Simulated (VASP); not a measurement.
**WN (space group Fm-3m): computed properties**

These are r2SCAN meta-GGA, VASP's PBE PAW potentials (set 64) (plane waves; VASP) values and carry that method's errors.

```json
{
 "space_group": "Fm-3m (225)",
 "cell": "a = 4.3421 Å, b = 4.3421 Å, c = 4.3421 Å, α = 90.00°, β = 90.00°, γ = 90.00°",
 "volume_per_atom": "10.23 Å^3/atom",
 "band gap (over mesh and band path)": "none (metal, semimetal or under 0.01 eV)",
 "band_gap_with_spin_orbit_coupling": "none (metallic)",
 "density": "16.05 g/cm³"
}
```

Space group Fm-3m (No. 225); a = b = c = 4.342 Å, α = β = γ = 90.00°

| atom | site | symmetry | x | y | z |
|---|---|---|---|---|---|
| N | 4b | m-3m | 0.5000 | 0.5000 | 0.5000 |
| W | 4a | m-3m | 0.0000 | 0.0000 | 0.0000 |
(The calculation used a cell of 2 atoms; values per cell refer to that cell.)

Unless said otherwise, spin-orbit coupling is left out, though it shifts the bands of the heavy elements here.

The structure comes from a measured WN entry (Fm-3m) of the Crystallography Open Database, whose conditions weren't checked. It was relaxed first, which changed the volume by +16 %. Symmetry was kept, so distortions that lower it aren't found. The electron count is odd and the run is not spin-polarised, which forces a metal.
